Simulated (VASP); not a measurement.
# SnTe2 in VASP: further runs

The runs below take SnTe2 through single point, molecular dynamics, with PBE, r2SCAN.

Program: VASP 6.6.1. These are calculated values, not measurements. Logs are shortened: lines on timing, memory, paths and dates and some standing lists are left out, and cuts for length are marked.

## Step 1: The cell of the first run

The typed cell holds 3 atoms: a = 5.234 Å, b = 5.234 Å, c = 5.234 Å, α = 60.00°, β = 60.00°, γ = 60.00°.

## Step 2: Single point, PBE

INCAR

```
ALGO = Normal ; EDIFF = 1E-6
ENCUT = 520 ; GGA = PE
ISIF = 2 ; ISMEAR = -1
LASPH = T ; LCHARG = F
LREAL = F ; LWAVE = F
NBANDS = 20 ; NELM = 100
PREC = Accurate ; SIGMA = 0.086
```

KPOINTS

```
k-points
0
Gamma
  4 4 4
```

POSCAR

```
SnTe2
1.0
    0.0000000000      3.7010376722      3.7010376722
    3.7010376722      0.0000000000      3.7010376722
    3.7010376722      3.7010376722      0.0000000000
Sn Te
1 2
Direct
    0.0056639521     -0.0121796923      0.0039998242
    0.2355447518      0.2606344721      0.2453022856
    0.7658818286      0.7344582090      0.7529262728
```

Potentials or basis: VASP PAW PBE potentials, release 64 (Sn_d, Te).

Started as:

```bash
> cat potpaw_PBE.64/Sn_d/POTCAR potpaw_PBE.64/Te/POTCAR > POTCAR
> mpirun -np 1 vasp_std > vasp.out
```

OUTCAR:

```text
EDIFF = 1E-6
   ENCUT = 520
   GGA = PE
   ISIF = 2
   ISMEAR = -1
   LASPH = T
   LREAL = F
   NELM = 100
   PREC = Accurate

 ion  position               nearest neighbor table
   1  0.006  0.988  0.004-   2 3.11   3 3.18   2 3.18   3 3.19   3 3.20   2 3.24   3 3.25   2 3.29

   2  0.236  0.261  0.245-   1 3.11   1 3.18   1 3.24   1 3.29   3 3.56   3 3.64
   3  0.766  0.734  0.753-   1 3.18   1 3.19   1 3.20   1 3.25   2 3.56   2 3.64

  LATTYP: Found a face centered cubic cell.
 ALAT       =     7.4020753444

  Lattice vectors:

 A1 = (   0.0000000000,   3.7010376722,   3.7010376722)
 A2 = (   3.7010376722,   0.0000000000,   3.7010376722)
 A3 = (   3.7010376722,   3.7010376722,   0.0000000000)

Analysis of symmetry for initial positions (statically):
=====================================================================
 Subroutine PRICEL returns:
 Original cell was already a primitive cell.

 Routine SETGRP: Setting up the symmetry group for a
 face centered cubic supercell.

 Subroutine GETGRP returns: Found  1 space group operations
 (whereof  1 operations were pure point group operations)
 out of a pool of 48 trial point group operations.

The static configuration has the point symmetry C_1 .

Analysis of symmetry for dynamics (positions and initial velocities):
=====================================================================
 Subroutine PRICEL returns:
 Original cell was already a primitive cell.

 Routine SETGRP: Setting up the symmetry group for a
 face centered cubic supercell.

 Subroutine GETGRP returns: Found  1 space group operations
 (whereof  1 operations were pure point group operations)
 out of a pool of 48 trial point group operations.

The dynamic configuration has the point symmetry C_1 .

 Subroutine INISYM returns: Found  1 space group operations
 (whereof  1 operations are pure point group operations),
 and found     1 'primitive' translations

----------------------------------------------------------------------------------------

                                     Primitive cell

  volume of cell :     101.3913

  direct lattice vectors                    reciprocal lattice vectors
     0.000000000  3.701037672  3.701037672    -0.135097247  0.135097247  0.135097247
     3.701037672  0.000000000  3.701037672     0.135097247 -0.135097247  0.135097247
     3.701037672  3.701037672  0.000000000     0.135097247  0.135097247 -0.135097247

  length of vectors
     5.234057671  5.234057671  5.234057671     0.233995296  0.233995296  0.233995296

  position of ions in fractional coordinates (direct lattice)
     0.005663952  0.987820308  0.003999824
     0.235544752  0.260634472  0.245302286
     0.765881829  0.734458209  0.752926273

  ion indices of the primitive-cell ions
   primitive index   ion index
                 1           1
                 2           2
                 3           3

----------------------------------------------------------------------------------------

 KPOINTS: k-points

Automatic generation of k-mesh.
 Grid dimensions read from file:
 generate k-points for:    4    4    4

 Generating k-lattice:

  Cartesian coordinates                     Fractional coordinates (reciprocal lattice)
    -0.033774312  0.033774312  0.033774312     0.250000000  0.000000000  0.000000000
     0.033774312 -0.033774312  0.033774312     0.000000000  0.250000000  0.000000000
     0.033774312  0.033774312 -0.033774312     0.000000000  0.000000000  0.250000000

  Length of vectors
     0.058498824  0.058498824  0.058498824

  Shift w.r.t. Gamma in fractional coordinates (k-lattice)
     0.000000000  0.000000000  0.000000000

 Subroutine IBZKPT returns following result:
 ===========================================

 Found     36 irreducible k-points:

 Following reciprocal coordinates:
            Coordinates               Weight
  0.000000  0.000000  0.000000      1.000000
  0.250000  0.000000  0.000000      2.000000
  0.000000  0.250000  0.000000      2.000000
  0.000000  0.000000  0.250000      2.000000
  0.250000  0.250000  0.250000      2.000000
  0.500000  0.000000  0.000000      1.000000
[... 16 lines left out ...]
  0.250000  0.500000  0.500000      2.000000
  0.500000  0.000000  0.250000      2.000000
 [... further k-points ...]
   k-points           NKPTS =     36   k-points in BZ     NKDIM =     36   number of bands    NBANDS=     20
   number of dos      NEDOS =    301   number of ions     NIONS =      3
   total plane-waves  NPLWV =  64000
   dimension x,y,z NGX =    40 NGY =   40 NGZ =   40
   dimension x,y,z NGXF=    80 NGYF=   80 NGZF=   80
   ions per type =               1   2
   NGX,Y,Z   is equivalent  to a cutoff of  12.70, 12.70, 12.70 a.u.
   NGXF,Y,Z  is equivalent  to a cutoff of  25.41, 25.41, 25.41 a.u.
 SYSTEM =  unknown system
   PREC   = accura    normal or accurate (medium, high low for compatibility)
   ISTART =      0    job   : 0-new  1-cont  2-samecut
   ICHARG =      2    charge: 1-file 2-atom 10-const
   ISPIN  =      1    spin polarized calculation?
   LNONCOLLINEAR =      F non collinear calculations
   LSORBIT =      F    spin-orbit coupling
   LASPH  =      T    aspherical Exc in radial PAW
   ENCUT  =  520.0 eV  38.22 Ry    6.18 a.u.   9.73  9.73  9.73*2*pi/ulx,y,z
   NELM   =    100;   NELMIN=  2; NELMDL= -5     # of ELM steps
   EDIFF  = 0.1E-05   stopping-criterion for ELM
   LREAL  =      F    real-space projection
   EDIFFG = 0.1E-04   stopping-criterion for IOM
   NSW    =      0    number of steps for IOM
   IBRION =     -1    ionic relax: 0-MD 1-quasi-New 2-CG
   NFREE  =      0    steps in history (QN), initial steepest desc. (CG)
   ISIF   =      2    stress and relaxation
   ISYM   =      2    0-nonsym 1-usesym 2-fastsym
   POTIM  = 0.5000    time-step for ionic-motion
   TEBEG  =    0.0;   TEEND  =   0.0 temperature during run
   PSTRESS=    0.0 pullay stress
   NELECT =      26.0000    total number of electrons
   NUPDOWN=      -1.0000    fix difference up-down
   EMIN   =  10.00;   EMAX   =-10.00  energy-range for DOS
   EFERMI =   0.00;   METHOD = LEGACY
   ISMEAR =    -1;   SIGMA  =   0.09  broadening in eV -4-tet -1-fermi 0-gaus
   EFERMI_NEDOS =   21; number of points for ismear=-14 and -15
   IALGO  =     38    algorithm
   IMIX   =      4    mixing-type and parameters
     AMIX     =   0.40;   BMIX     =  1.00
     AMIX_MAG =   1.60;   BMIX_MAG =  1.00
  volume/ion in A,a.u.               =      33.80       228.07
  Fermi-wavevector in a.u.,A,eV,Ry     =   1.040078  1.965462 14.718260  1.081762
  Thomas-Fermi vector in A             =   2.174637
   LORBIT       =      0    0 simple, 1 ext, 2 COOP (PROOUT), +10 PAW based schemes
   GGA     = PE    functional components
   LHFCALC =     F    Hartree Fock is set to
   AEXX    =    0.0000 exact exchange contribution
   IVDW    =     0    specifies the selected vdW correction
   LEPSILON=     F    determine dielectric tensor
   LRPA    =     F    only Hartree local field effects (RPA)
 non-spin polarized calculation
  energy-cutoff  :      520.00
  volume of cell :      101.39
 maximum number of plane-waves:      2764
 NGX is ok and might be reduce to    40
   NGX = 19   NGY = 19   NGZ = 19

 number of electron      26.0000000 magnetization

 Free energy of the ion-electron system (eV)
  ---------------------------------------------------
  ext. energy  EPLUGINS =         0.00000000
  ---------------------------------------------------
  free energy    TOTEN  =        -9.73745211 eV

  energy without entropy =       -9.65427186  energy(sigma->0) =       -9.69586198

 E-fermi :   5.5113     XC(G=0):  -9.0719

 val. band max:        5.5102204888   @ k =   0.5000   0.0000   0.2500
 cond. band min:       5.5207045489   @ k =   0.2500  -0.2500  -0.2500
 fundamental gap:      0.0104840600
 Fermi energy:         5.5113026361

 k-point     1 :       0.0000    0.0000    0.0000
  band No.  band energies     occupation
      1     -15.7496      2.00000
      2     -15.7480      2.00000
      3     -15.7460      2.00000
      4     -15.7367      2.00000
      5     -15.7358      2.00000
      6      -6.8232      2.00000
[... 12 lines left out ...]
     19      10.3582      0.00000
     20      11.1985      0.00000

 k-point     2 :       0.2500    0.0000    0.0000
  band No.  band energies     occupation
      1     -15.7495      2.00000
      2     -15.7476      2.00000
      3     -15.7461      2.00000
      4     -15.7367      2.00000
      5     -15.7358      2.00000
      6      -6.4608      2.00000
[... 12 lines left out ...]
     19      11.7520      0.00000
     20      12.4009      0.00000

 k-point     3 :       0.0000    0.2500    0.0000
  band No.  band energies     occupation
      1     -15.7505      2.00000
      2     -15.7472      2.00000
      3     -15.7452      2.00000
      4     -15.7367      2.00000
      5     -15.7357      2.00000
      6      -6.4417      2.00000
[... 12 lines left out ...]
     19      11.7716      0.00000
     20      12.1769      0.00000

 k-point     4 :       0.0000    0.0000    0.2500
  band No.  band energies     occupation
      1     -15.7495      2.00000
      2     -15.7478      2.00000
      3     -15.7458      2.00000
      4     -15.7366      2.00000
      5     -15.7357      2.00000
      6      -6.4490      2.00000
[... 12 lines left out ...]
     19      11.7794      0.00000
     20      12.2974      0.00000

 k-point     5 :       0.2500    0.2500    0.2500
  band No.  band energies     occupation
      1     -15.7495      2.00000
      2     -15.7482      2.00000
      3     -15.7452      2.00000
      4     -15.7367      2.00000
      5     -15.7357      2.00000
      6      -6.4432      2.00000
[... 12 lines left out ...]
     19      11.7738      0.00000
     20      12.2255      0.00000
[... 353 lines left out ...]
      6      -5.6645      2.00000
[... 12 lines left out ...]
     19      12.5098      0.00000
     20      13.1359      0.00000

 k-point    22 :      -0.2500    0.2500   -0.2500
  band No.  band energies     occupation
      1     -15.7513      2.00000
      2     -15.7471      2.00000
      3     -15.7437      2.00000
      4     -15.7364      2.00000
      5     -15.7360      2.00000
      6      -5.6415      2.00000
[... 12 lines left out ...]
     19      12.3876      0.00000
     20      13.1005      0.00000

 k-point    23 :       0.2500    0.5000    0.5000
  band No.  band energies     occupation
      1     -15.7509      2.00000
      2     -15.7467      2.00000
      3     -15.7447      2.00000
      4     -15.7369      2.00000
      5     -15.7355      2.00000
      6      -5.6424      2.00000
[... 12 lines left out ...]
     19      12.1918      0.00000
     20      13.3123      0.00000

 k-point    24 :       0.5000    0.0000    0.2500
  band No.  band energies     occupation
      1     -15.7512      2.00000
      2     -15.7465      2.00000
      3     -15.7448      2.00000
      4     -15.7364      2.00000
      5     -15.7361      2.00000
      6      -5.6831      2.00000
[... 12 lines left out ...]
     19      12.3542      0.00000
     20      13.3231      0.00000

 [... further k-points ...]
[... 5 lines left out ...]
  --------------------------------------------------------------------------------------
  -------------------------------------------------------------------------------------
  Total        0.6381478      0.5436762      0.6792426      0.0002941     -0.3131717      0.6575551
  in kB       10.0839648      8.5911328     10.7333432      0.0046474     -4.9487158     10.3906378
  external PRESSURE =       9.8028136 kB  Pullay stress =       0.0000000 kB

 VOLUME and BASIS-vectors are now :
 -----------------------------------------------------------------------------
  energy-cutoff  :      520.00
  volume of cell :      101.39
      direct lattice vectors                 reciprocal lattice vectors
     0.000000000  3.701037672  3.701037672    -0.135097247  0.135097247  0.135097247
     3.701037672  0.000000000  3.701037672     0.135097247 -0.135097247  0.135097247
     3.701037672  3.701037672  0.000000000     0.135097247  0.135097247 -0.135097247

 POSITION                                       TOTAL-FORCE (eV/Angst)
 -----------------------------------------------------------------------------------
      3.67076      0.03577      3.67692         0.038794     -0.062163      0.047963
      1.87249      1.77963      1.83638        -0.088952      0.190074     -0.065737
      5.50487      5.62117      5.55282         0.050158     -0.127912      0.017774
 -----------------------------------------------------------------------------------
    total drift:                                0.000099     -0.000108      0.000203

  FREE ENERGIE OF THE ION-ELECTRON SYSTEM (eV)
  ---------------------------------------------------
  free  energy   TOTEN  =        -9.7374521065 eV

  energy  without entropy=       -9.6542718595  energy(sigma->0) =       -9.69586198
```

It took 26 s on 1 thread of Intel Xeon 6975P-C (Granite Rapids), shared host; peak memory 0.26 GiB.

Results:

```yaml
Free_energy: -9.7375 eV
Pressure: 1.0 GPa
Largest_force: 0.220 eV/Å
Band_gap_on_the_k_mesh: zero (bands 13 and 14 overlap by 1.79 eV)
```

Forces on the atoms (eV/Å):
```
Sn   0.039 -0.062  0.048
Te  -0.089  0.190 -0.066
Te   0.050 -0.128  0.018
```

Stress tensor (GPa, compression positive):
```
 1.01  0.00  1.04
 0.00  0.86 -0.49
 1.04 -0.49  1.07
```

Caveat: the k points lie up to 0.37 Å⁻¹ apart, too coarse for converged energies and pressures of a metal; the atoms stand as in a frame of molecular dynamics; spin-orbit coupling is left out, which moves the levels of the heavy elements.

## Step 3: Single point, r2SCAN

POSCAR

```
SnTe2
1.0
    0.0000000000      3.7010376722      3.7010376722
    3.7010376722      0.0000000000      3.7010376722
    3.7010376722      3.7010376722      0.0000000000
Sn Te
1 2
Direct
    0.0097650992     -0.0045749332      0.0016019832
    0.2390605226      0.2473163153      0.2555937236
    0.7518545463      0.7569398769      0.7429159721
```

INCAR.step1

```
SYSTEM = SnTe2
PREC = Accurate ; ENCUT = 520
ISMEAR = -1 ; SIGMA = 0.039
LREAL = .False. ; LASPH = .True.
NELM = 60 ; NBANDS = 20
GGA = PE ; ALGO = Normal
EDIFF = 1E-4 ; LWAVE = .True.
LCHARG = .False.
```

INCAR.step2

```
SYSTEM = SnTe2
PREC = Accurate ; ENCUT = 520
EDIFF = 1E-7 ; ISMEAR = -1
SIGMA = 0.039 ; LREAL = .False.
LASPH = .True. ; NELM = 60
ALGO = Normal ; ISIF = 2
LWAVE = .False. ; LCHARG = .True.
METAGGA = R2SCAN ; LMIXTAU = .True.
LELF = .True. ; LVHAR = .True.
NBANDS = 20 ; ISTART = 1
```

KPOINTS

```
Automatic mesh
0
Gamma
  4 4 4
  0 0 0
```

Potentials or basis: VASP PAW PBE potentials, release 64 (Sn_d, Te).

Started as:

```bash
> cat potpaw_PBE.64/Sn_d/POTCAR potpaw_PBE.64/Te/POTCAR > POTCAR
> cp INCAR.step1 INCAR
> mpirun -np 1 vasp_std > vasp.out
> cp INCAR.step2 INCAR
> mpirun -np 1 vasp_std > vasp.out
```

Run time: 2.1 min. Hardware: 1 thread of Intel Xeon 6975P-C (Granite Rapids), shared host; peak memory 0.29 GiB.

Results (log left out):

```
Free energy            : -74.9063 eV
Pressure               : 0.4 GPa
Largest force          : 0.094 eV/Å
Band gap on the k mesh : zero (bands 13 and 14 overlap by 1.99 eV)
```

Forces on the atoms (eV/Å):
```
Sn  -0.001 -0.061 -0.028
Te  -0.002  0.020  0.092
Te   0.003  0.041 -0.064
```

Stress tensor (GPa, compression positive):
```
 0.41  0.63 -0.01
 0.63  0.44 -0.06
-0.01 -0.06  0.33
```

Levels at points of the mesh, in eV from the Fermi level:
```tsv
k point	band 9	band 10	band 11	band 12	band 13	band 14	band 15	band 16	band 17	band 18
(0.00, 0.00, 0.00)	-2.78	-2.77	-2.74	-1.61	-1.42	-1.26	1.62	1.85	2.06	5.25
(0.50, 0.00, 0.00)	-3.15	-2.92	-2.53	-2.09	-1.91	0.75	3.50	3.63	4.79	6.23
(0.00, 0.50, 0.00)	-3.18	-2.91	-2.52	-2.08	-1.88	0.77	3.49	3.62	4.79	6.21
(0.00, 0.00, 0.50)	-3.21	-2.97	-2.45	-1.94	-1.76	0.91	3.42	3.54	4.86	6.08
(0.50, 0.50, 0.50)	-3.21	-2.94	-2.46	-1.97	-1.77	0.89	3.42	3.55	4.86	6.10
(0.50, 0.50, 0.00)	-4.49	-4.39	-1.61	0.46	0.51	1.15	2.54	4.43	4.53	5.85
(0.00, 0.50, 0.50)	-4.45	-4.43	-1.61	0.49	0.50	1.14	2.54	4.47	4.49	5.87
(0.50, 0.00, 0.50)	-4.45	-4.44	-1.61	0.49	0.50	1.14	2.53	4.47	4.50	5.87
```

Caveat: the k points lie up to 0.37 Å⁻¹ apart, too coarse for converged energies and pressures of a metal; the atoms stand as in a frame of molecular dynamics; the PAW data sets were made with another functional, which shifts forces and pressure a little; spin-orbit coupling is left out, which moves the levels of the heavy elements.

## Step 4: Molecular dynamics, PBE

INCAR

```
ALGO = Normal ; EDIFF = 1E-5
ENCUT = 520 ; GGA = PE
IBRION = 0 ; ISIF = 2
ISMEAR = -1 ; ISYM = 0
LANGEVIN_GAMMA = 10 10 ; LASPH = True
LCHARG = False ; LREAL = False
LWAVE = False ; MDALGO = 3
NELM = 80 ; NELMIN = 4
NSW = 20 ; POTIM = 3.0
PREC = Accurate ; RANDOM_SEED = 8714 0 0
SIGMA = 0.086 ; TEBEG = 1000.0
TEEND = 1000.0
```

KPOINTS

```
k-points
0
Gamma
  4 4 4
```

POSCAR

```
SnTe2
1.0
    0.0000000000      3.7010376722      3.7010376722
    3.7010376722      0.0000000000      3.7010376722
    3.7010376722      3.7010376722      0.0000000000
Sn Te
1 2
Direct
    0.0000000000      0.0000000000      0.0000000000
    0.2500000000      0.2500000000      0.2500000000
    0.7500000000      0.7500000000      0.7500000000
```

Started as:

```bash
> cat potpaw_PBE.64/Sn_d/POTCAR potpaw_PBE.64/Te/POTCAR > POTCAR
> mpirun -np 1 vasp_std > vasp.out
```

It took 3.5 min on 1 thread of Intel Xeon 6975P-C (Granite Rapids), shared host; peak memory 0.33 GiB.

Step by step:
```tsv
step	potential energy change (eV)	largest force (eV/Å)	pressure (GPa)	volume (Å³)	temperature (K)
1	0.0000	0.0000	0.85	101.39	991
2	0.0004	0.0351	0.89	101.39	1110
3	0.0017	0.0599	0.84	101.39	1369
4	0.0042	0.0950	0.85	101.39	1671
5	0.0081	0.1396	0.93	101.39	1750
6	0.0128	0.1837	0.97	101.39	1713
7	0.0175	0.2225	1.01	101.39	1507
8	0.0227	0.2574	1.09	101.39	1318
9	0.0278	0.2869	1.14	101.39	1315
10	0.0322	0.3094	1.15	101.39	1315
11	0.0379	0.3371	1.24	101.39	1238
12	0.0439	0.3618	1.31	101.39	1023
13	0.0506	0.3820	1.35	101.39	886
14	0.0586	0.4119	1.42	101.39	827
15	0.0669	0.4431	1.51	101.39	856
16	0.0772	0.4753	1.61	101.39	875
17	0.0870	0.5070	1.70	101.39	892
18	0.0985	0.5424	1.78	101.39	911
19	0.1083	0.5695	1.87	101.39	841
20	0.1173	0.5950	1.95	101.39	861
```

Caveat: the k points lie up to 0.37 Å⁻¹ apart; spin-orbit coupling is left out, which moves the levels of the heavy elements.

## Step 5: Summary

| task | level | cell | smearing | gap on the mesh (eV) | pressure (GPa) | largest force (eV/Å) |
| --- | --- | --- | --- | --- | --- | --- |
| single point | PBE | as given, atomic positions A | fermi-dirac 0.086 eV | none | 1.0 | 0.22 |
| single point | r2SCAN | as given, atomic positions B | fermi-dirac 0.039 eV | none | 0.4 | 0.09 |
| molecular dynamics | PBE | as given, atomic positions C | fermi-dirac 0.086 eV | - | - | - |

Alike in all rows: potentials or basis VASP PAW PBE potentials, release 64 (Sn_d, Te); no spin polarisation; k mesh 4 × 4 × 4; cutoff (eV) 520.

Caveats: all runs use coarse meshes; spin-orbit coupling is left out, which moves the levels of the heavy elements; the atoms stand as in a frame of molecular dynamics (at least some runs); the PAW data sets were made with another functional, which shifts forces and pressure a little (at least some runs).

Total energies depend on the potentials used, so only differences within one code and one set of settings carry meaning.
